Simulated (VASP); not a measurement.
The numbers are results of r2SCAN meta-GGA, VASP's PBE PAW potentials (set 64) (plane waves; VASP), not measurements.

Gaps are without spin-orbit coupling.

```
Property                                              Result
---------------------------------------------  -------------
volume per atom                                20.43 Å³/atom
band gap (over mesh and band path)                   1.06 eV
smallest direct gap (over mesh and band path)        1.64 eV
```

Problem. Which relaxed crystal gives these values?
A. TiO2, I4_1/amd (141)
B. CaPbF6, Fm-3m (225)
C. TlI, Pm-3m (221)
D. MoSeS, P-3m1 (164)

Solution. D, MoSeS, P-3m1 (164)
